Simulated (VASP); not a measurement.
## LaP in VASP 6.6.1, single-point calculation

INCAR

```
NSW = 0
ISMEAR = -1
ADDGRID = .TRUE.
ISIF = 2
IBRION = -1
ENCUT = 520
SIGMA = 0.02
EDIFF = 0.001
LREAL = .FALSE.
NELM = 120
NBANDS = 15
GGA = PE
LWAVE = .FALSE.
PREC = Accurate
LASPH = .TRUE.
LCHARG = .FALSE.
```

KPOINTS

```
KPOINTS created by Atomic Simulation Environment
0
Gamma
6 6 6
0 0 0
```

POSCAR

```
La P
 1.0000000000000000
    -0.1650037896000000    3.2508974642999999    3.2508974642999999
     3.2508974642999999   -0.1650037896000000    3.2508974642999999
     3.2508974642999999    3.2508974642999999   -0.1650037896000000
 La  P
   1   1
Cartesian
 -0.0341536157790361 -0.0341536157790361 -0.0341536157790361
  1.6183514005290356  1.6183514005290354  1.6183514005290354
```

The recommended PBE PAW datasets give the neutral cell 16 valence electrons.

Command

```
mpirun -np 1 vasp_std
```

OSZICAR

```
N       E                     dE             d eps       ncg     rms          rms(c)
DAV:   1     0.140141889422E+03    0.14014E+03   -0.56142E+03   960   0.126E+03
DAV:   2     0.357657133410E+01   -0.13657E+03   -0.12482E+03  1246   0.189E+02
DAV:   3    -0.127157262476E+02   -0.16292E+02   -0.15880E+02  1382   0.106E+02
DAV:   4    -0.134046519107E+02   -0.68893E+00   -0.68610E+00  1833   0.170E+01
DAV:   5    -0.134222450589E+02   -0.17593E-01   -0.17587E-01  1245   0.273E+00    0.464E+00
DAV:   6    -0.125404295411E+02    0.88182E+00   -0.31838E+00  1650   0.730E+00    0.315E+00
DAV:   7    -0.124946680565E+02    0.45761E-01   -0.29909E-01  1681   0.299E+00    0.156E+00
DAV:   8    -0.125059772336E+02   -0.11309E-01   -0.77870E-02  1673   0.265E+00    0.386E-01
DAV:   9    -0.125077643229E+02   -0.17871E-02   -0.13926E-02  1881   0.104E+00    0.224E-01
DAV:  10    -0.125083990620E+02   -0.63474E-03   -0.10185E-03  1208   0.386E-01
   1 F= -.12508399E+02 E0= -.12508399E+02  d E =-.224961E-12
```

From OUTCAR

```
k-points           NKPTS =     32   k-points in BZ     NKDIM =     32   number of bands    NBANDS=     15

   NELECT =      16.0000    total number of electrons

   dimension x,y,z NGX =    36 NGY =   36 NGZ =   36
   dimension x,y,z NGXF=    72 NGYF=   72 NGZF=   72

  energy-cutoff  :      520.00
  volume of cell :       73.94
      direct lattice vectors                 reciprocal lattice vectors
    -0.165003790  3.250897464  3.250897464    -0.142562813  0.150185696  0.150185696
     3.250897464 -0.165003790  3.250897464     0.150185696 -0.142562813  0.150185696
     3.250897464  3.250897464 -0.165003790     0.150185696  0.150185696 -0.142562813

 k-points in reciprocal lattice and weights: KPOINTS created by Atomic Simulation Env
   0.00000000  0.00000000  0.00000000       0.005
   0.16666667  0.00000000  0.00000000       0.028
   0.33333333  0.00000000  0.00000000       0.028
   0.50000000  0.00000000 -0.00000000       0.014
   0.16666667  0.16666667  0.00000000       0.028
   0.33333333  0.16666667 -0.00000000       0.056
   0.50000000  0.16666667 -0.00000000       0.056
  -0.33333333  0.16666667 -0.00000000       0.056
   ...

 E-fermi :   4.1653

 k-point     1 :       0.0000    0.0000    0.0000
  band No.  band energies     occupation
      1     -28.3027      2.00000
      2     -11.9566      2.00000
      3     -11.9566      2.00000
      4     -11.9487      2.00000
      5      -4.7027      2.00000
      6       2.3816      2.00000
      7       2.3816      2.00000
      8       2.6693      2.00000
      9       5.3589      0.00000
     10       6.3854      0.00000
     11       6.3854      0.00000
     12       6.4368      0.00000
     13       6.5619      0.00000
     14       6.5753      0.00000
     15       6.5758      0.00000

 k-point     2 :       0.1667    0.0000    0.0000
  band No.  band energies     occupation
      1     -28.2996      2.00000
      2     -12.0290      2.00000
      3     -11.9627      2.00000
      4     -11.9572      2.00000
      5      -4.5569      2.00000
      6       2.2597      2.00000
      7       2.5058      2.00000
      8       2.7356      2.00000
      9       5.7361      0.00000
     10       6.2408      0.00000
     11       6.3428      0.00000
     12       6.3811      0.00000
     13       6.5103      0.00000
     14       6.5143      0.00000
     15       6.5763      0.00000

 k-point     3 :       0.3333    0.0000    0.0000
  band No.  band energies     occupation
      1     -28.2933      2.00000
      2     -12.1676      2.00000
      3     -11.9746      2.00000
      4     -11.9734      2.00000
      5      -4.2853      2.00000
      6       2.2811      2.00000
      7       2.7466      2.00000
      8       2.8749      2.00000
      9       6.0227      0.00000
     10       6.1283      0.00000
     11       6.3012      0.00000
     12       6.3298      0.00000
     13       6.5087      0.00000
     14       6.5174      0.00000
     15       6.5791      0.00000

 ...

  Total       -0.4272187     -0.4272187     -0.4272187      0.1959240      0.1959240      0.1959240
  in kB       -9.2572250     -9.2572250     -9.2572250      4.2453967      4.2453967      4.2453967
  external PRESSURE =      -9.2572250 kB  Pullay stress =       0.0000000 kB

 POSITION                                       TOTAL-FORCE (eV/Angst)
 -----------------------------------------------------------------------------------
      6.30264      6.30264      6.30264        -0.000554     -0.000554     -0.000554
      1.61835      1.61835      1.61835         0.000554      0.000554      0.000554
 -----------------------------------------------------------------------------------
    total drift:                                0.004302      0.004302      0.004302

  FREE ENERGIE OF THE ION-ELECTRON SYSTEM (eV)
  ---------------------------------------------------
  free  energy   TOTEN  =       -12.5083990620 eV

  energy  without entropy=      -12.5083990620  energy(sigma->0) =      -12.50839906
```

It converged. Results: gap between bands v and c on the k mesh 1.53 eV; least direct gap on the k mesh 1.53 eV; pressure -0.9 GPa. Band v is the last that the valence electrons fill when counted band by band, and c is the next.

On sound settings PBE gives a gap of 1.55 eV on its mesh and a pressure of -1.1 GPa for the intended cell.

The run took about 38 s on one core of a shared host (Intel Xeon Platinum 8488C) and held 0.37 GiB at most.
